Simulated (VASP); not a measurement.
CuGaSe₂ (chalcopyrite) is relaxed at rising pressure, each step from the one before. Symmetry mostly holds the structure type, and other phases were not tried. The k-mesh is the same at every pressure.

Data:

```
CuGaSe2
1.0
   -2.79038     2.79038     5.53311
    2.79038    -2.79038     5.53311
    2.79038     2.79038    -5.53311
Ga Cu Se
2 2 4
Direct
  0.50000   0.50000   0.00000
  0.25000   0.75000   0.50000
  0.00000   0.00000   0.00000
  0.75000   0.25000   0.50000
  0.87500   0.88271   0.50771
  0.11729   0.62500   0.99229
  0.37500   0.36729   0.49229
  0.63271   0.12500   0.00771
```

Method: PBEsol GGA, VASP's PBE PAW potentials (set 64) (plane waves; VASP). Numerical set-up: 500 eV cut-off, 6×6×6 Γ-centred mesh, Gaussian smearing of 0.050 eV, potentials Ga_d Cu Se.

```json
[
 {"P (GPa)": "0", "V (Å³/atom)": "21.54", "H − H(0) (eV/atom)": "0.000", "space group": "I-42d", "gap on the mesh (eV)": "0.13", "k-mesh": "6×6×6"},
 {"P (GPa)": "5", "V (Å³/atom)": "___", "H − H(0) (eV/atom)": "___", "space group": "I-42d", "gap on the mesh (eV)": "0.40", "k-mesh": "6×6×6"},
 {"P (GPa)": "10", "V (Å³/atom)": "19.33", "H − H(0) (eV/atom)": "1.268", "space group": "I-42d", "gap on the mesh (eV)": "0.63", "k-mesh": "6×6×6"},
 {"P (GPa)": "20", "V (Å³/atom)": "17.94", "H − H(0) (eV/atom)": "2.428", "space group": "I-42d", "gap on the mesh (eV)": "1.02", "k-mesh": "6×6×6"},
 {"P (GPa)": "30", "V (Å³/atom)": "16.94", "H − H(0) (eV/atom)": "3.515", "space group": "I-42d", "gap on the mesh (eV)": "1.29", "k-mesh": "6×6×6"},
 {"P (GPa)": "45", "V (Å³/atom)": "___", "H − H(0) (eV/atom)": "___", "space group": "I-42d", "gap on the mesh (eV)": "1.12", "k-mesh": "6×6×6"}
]
```

### Question
Some entries are withheld; supply them.

### Answer

- 5, V (Å³/atom): 20.26
- 5, H − H(0) (eV/atom): 0.651
- 45, V (Å³/atom): 15.84
- 45, H − H(0) (eV/atom): 5.047

Pressures at which the relaxation failed are left out.

The compound is CuGaSe2 in the chalcopyrite structure.
